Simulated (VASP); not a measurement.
OSZICAR of a VASP run on TiS₂ (1T layered):

OSZICAR:
```
       N       E                     dE             d eps       ncg     rms          rms(c)
DAV:   1     0.197732839697E+03    0.19773E+03   -0.11446E+04  1856   0.143E+03
DAV:   2    -0.424677551925E+01   -0.20198E+03   -0.19998E+03  2032   0.374E+02
DAV:   3    -0.241071970002E+02   -0.19860E+02   -0.19537E+02  2920   0.106E+02
DAV:   4    -0.246293408192E+02   -0.52214E+00   -0.52193E+00  2440   0.177E+01
DAV:   5    -0.246494327435E+02   -0.20092E-01   -0.20091E-01  3000   0.295E+00    0.155E+01
DAV:   6    -0.221724200067E+02    0.24770E+01   -0.38197E+01  2456   0.522E+01    0.107E+01
DAV:   7    -0.213903342716E+02    0.78209E+00   -0.18572E+01  2656   0.317E+01    0.571E+00
DAV:   8    -0.211927588337E+02    0.19758E+00   -0.34743E+00  2360   0.153E+01    0.263E+00
DAV:   9    -0.211371620084E+02    0.55597E-01   -0.44378E-01  2472   0.553E+00    0.589E-01
DAV:  10    -0.211374200824E+02   -0.25807E-03   -0.16219E-02  2080   0.118E+00    0.316E-01
DAV:  11    -0.211388940512E+02   -0.14740E-02   -0.12665E-02  2864   0.821E-01    0.300E-01
DAV:  12    -0.211375147487E+02    0.13793E-02   -0.72114E-03  2720   0.610E-01    0.704E-02
DAV:  13    -0.211375265301E+02   -0.11781E-04   -0.12938E-04  2048   0.989E-02    0.291E-02
DAV:  14    -0.211375139598E+02    0.12570E-04   -0.64204E-05  2976   0.515E-02    0.919E-03
DAV:  15    -0.211375139635E+02   -0.37421E-08   -0.12820E-06  1384   0.109E-02
   1 F= -.21137514E+02 E0= -.21137689E+02  d E =-.211375E+02
       N       E                     dE             d eps       ncg     rms          rms(c)
DAV:   1    -0.211386092499E+02   -0.10953E-02   -0.35839E-02  1928   0.235E+00    0.184E-01
DAV:   2    -0.211382473599E+02    0.36189E-03   -0.78329E-03  2168   0.672E-01    0.167E-01
DAV:   3    -0.211379178025E+02    0.32956E-03   -0.31743E-03  2432   0.441E-01    0.715E-02
DAV:   4    -0.211378179313E+02    0.99871E-04   -0.31321E-04  2384   0.141E-01    0.178E-02
DAV:   5    -0.211378164864E+02    0.14449E-05   -0.20539E-05  2080   0.398E-02    0.987E-03
DAV:   6    -0.211378163357E+02    0.15070E-06   -0.20820E-06  1640   0.107E-02
   2 F= -.21137816E+02 E0= -.21137988E+02  d E =-.302372E-03
```

### Question
Which electronic solver shows in the log?

### Answer
It is blocked Davidson (ALGO = Normal, or the opening steps of other solvers). The INCAR had ALGO = Normal.

### Question
Can the final energy be trusted as converged?

### Answer
The calculation finished and met its thresholds. It stopped with EDIFF = 1E-6, NELM = 100, NSW = 60 and EDIFFG = -0.02 after 2 ionic steps (PBEsol GGA, plane waves, VASP's PBE PAW potentials (set 64)). Without a dispersion term in the relaxation, distances and binding between the weakly bound layers, chains or molecules are unreliable, and so is what depends on them.

The compound is TiS2 in the 1T layered structure. This run relaxes it. Symmetry was kept, so distortions that lower it aren't found. The start is the result of an earlier pass.
